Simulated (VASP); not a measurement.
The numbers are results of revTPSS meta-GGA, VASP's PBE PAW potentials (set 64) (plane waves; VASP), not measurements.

VASP input:

POSCAR:
```
Na2S
1
    0.0000000000     3.3121106482     3.3121106482
    3.3121106482     0.0000000000     3.3121106482
    3.3121106482     3.3121106482     0.0000000000
Na S
2 1
Direct
  0.2500000000   0.2500000000   0.2500000000
  0.7500000000   0.7500000000   0.7500000000
  0.0000000000   0.0000000000   0.0000000000
```

### KPOINTS
```
Automatic mesh
0
Gamma
6 6 6
0 0 0
```

INCAR:
```
ALGO = Normal
EDIFF = 1E-7
ENCUT = 520
ISIF = 2
ISMEAR = 0
LASPH = .TRUE.
LCHARG = .FALSE.
LMIXTAU = .TRUE.
LREAL = .FALSE.
LWAVE = .FALSE.
METAGGA = RTPSS
NELM = 100
PREC = Accurate
SIGMA = 0.05
SYSTEM = Na2S
```

POTCAR, in this order: Na_pv S (PBE.64 set). Program: vasp_std.

Output of the run:

File OSZICAR:
```
       N       E                     dE             d eps       ncg     rms          rms(c)
DAV:   1     0.156543315745E+03    0.15654E+03   -0.11209E+04   448   0.160E+03
DAV:   2     0.404120899163E+01   -0.15250E+03   -0.15078E+03   514   0.420E+02
DAV:   3    -0.102568529283E+02   -0.14298E+02   -0.14186E+02   612   0.127E+02
DAV:   4    -0.105605239277E+02   -0.30367E+00   -0.30347E+00   544   0.198E+01
DAV:   5    -0.105653951613E+02   -0.48712E-02   -0.48711E-02   606   0.265E+00    0.491E+00
DAV:   6    -0.141297810392E+02   -0.35644E+01   -0.74761E+00   448   0.378E+01    0.171E+00
DAV:   7    -0.135224706650E+02    0.60731E+00   -0.10144E+00   520   0.181E+01    0.139E+00
DAV:   8    -0.141914843494E+02   -0.66901E+00   -0.35704E-01   478   0.955E+00    0.104E+00
DAV:   9    -0.142018467251E+02   -0.10362E-01   -0.29105E-02   448   0.282E+00    0.595E-01
DAV:  10    -0.142318292029E+02   -0.29982E-01   -0.17835E-02   448   0.200E+00    0.325E-01
DAV:  11    -0.141978667986E+02    0.33962E-01   -0.81194E-02   448   0.329E+00    0.209E-01
DAV:  12    -0.142062402894E+02   -0.83735E-02   -0.43417E-03   508   0.837E-01    0.252E-01
DAV:  13    -0.142287312969E+02   -0.22491E-01   -0.19479E-02   448   0.218E+00    0.361E-01
DAV:  14    -0.142277659601E+02    0.96534E-03   -0.87534E-02   448   0.351E+00    0.198E-01
DAV:  15    -0.142384485123E+02   -0.10683E-01   -0.71319E-03   460   0.734E-01    0.404E-02
DAV:  16    -0.142410156077E+02   -0.25671E-02   -0.23002E-03   448   0.479E-01    0.630E-02
DAV:  17    -0.142410302783E+02   -0.14671E-04   -0.27119E-05   580   0.547E-02    0.541E-02
DAV:  18    -0.142412170032E+02   -0.18672E-03   -0.16804E-04   448   0.113E-01    0.798E-02
DAV:  19    -0.142412872704E+02   -0.70267E-04   -0.57969E-05   448   0.985E-02    0.842E-02
DAV:  20    -0.142412902890E+02   -0.30186E-05   -0.15611E-05   448   0.542E-02    0.826E-02
DAV:  21    -0.142412940436E+02   -0.37546E-05   -0.83640E-07   496   0.119E-02    0.776E-02
DAV:  22    -0.142412827307E+02    0.11313E-04   -0.73976E-06   448   0.388E-02    0.352E-02
DAV:  23    -0.142412885586E+02   -0.58279E-05   -0.34994E-06   448   0.291E-02    0.221E-02
DAV:  24    -0.142412903613E+02   -0.18027E-05   -0.64670E-07   448   0.964E-03    0.211E-02
DAV:  25    -0.142412908075E+02   -0.44623E-06   -0.13229E-06   448   0.106E-02    0.194E-02
DAV:  26    -0.142412905935E+02    0.21397E-06   -0.34793E-07   448   0.706E-03    0.140E-02
DAV:  27    -0.142412902168E+02    0.37676E-06   -0.12347E-06   466   0.710E-03    0.706E-03
DAV:  28    -0.142412900115E+02    0.20529E-06   -0.21101E-07   478   0.285E-03    0.349E-03
DAV:  29    -0.142412901423E+02   -0.13079E-06   -0.31800E-08   320   0.211E-03    0.173E-03
DAV:  30    -0.142412900705E+02    0.71763E-07   -0.36529E-08   320   0.224E-03
   1 F= -.14241290E+02 E0= -.14241290E+02  d E =-.384749E-20
```

OUTCAR:
```
------------------------ aborting loop because EDIFF is reached ----------------------------------------
  FORCE on cell =-STRESS in cart. coord.  units (eV):
  Direction    XX          YY          ZZ          XY          YZ          ZX
  --------------------------------------------------------------------------------------
  Total       -0.3506213     -0.3506213     -0.3506213     -0.0000000      0.0000000      0.0000000
  in kB       -7.7304428     -7.7304428     -7.7304428     -0.0000000      0.0000000      0.0000000
  external PRESSURE =      -7.7304428 kB  Pullay stress =       0.0000000 kB
  volume of cell :       72.67
      direct lattice vectors                 reciprocal lattice vectors
     0.000000000  3.312110648  3.312110648    -0.150961140  0.150961140  0.150961140
     3.312110648  0.000000000  3.312110648     0.150961140 -0.150961140  0.150961140
     3.312110648  3.312110648  0.000000000     0.150961140  0.150961140 -0.150961140
 POSITION                                       TOTAL-FORCE (eV/Angst)
 -----------------------------------------------------------------------------------
      1.65606      1.65606      1.65606         0.000000      0.000000     -0.000000
      4.96817      4.96817      4.96817        -0.000000     -0.000000      0.000000
      0.00000      0.00000      0.00000        -0.000000     -0.000000     -0.000000
 -----------------------------------------------------------------------------------
    total drift:                                0.000000      0.000000      0.000000
  FREE ENERGIE OF THE ION-ELECTRON SYSTEM (eV)
  ---------------------------------------------------
  free  energy   TOTEN  =       -14.2412900705 eV

  energy  without entropy=      -14.2412900705  energy(sigma->0) =      -14.24129007
```
(Selected blocks of OUTCAR.)

The compound is Na2S in the antifluorite structure. This cell is one point of a volume scan, at 1.03 of the reference volume.
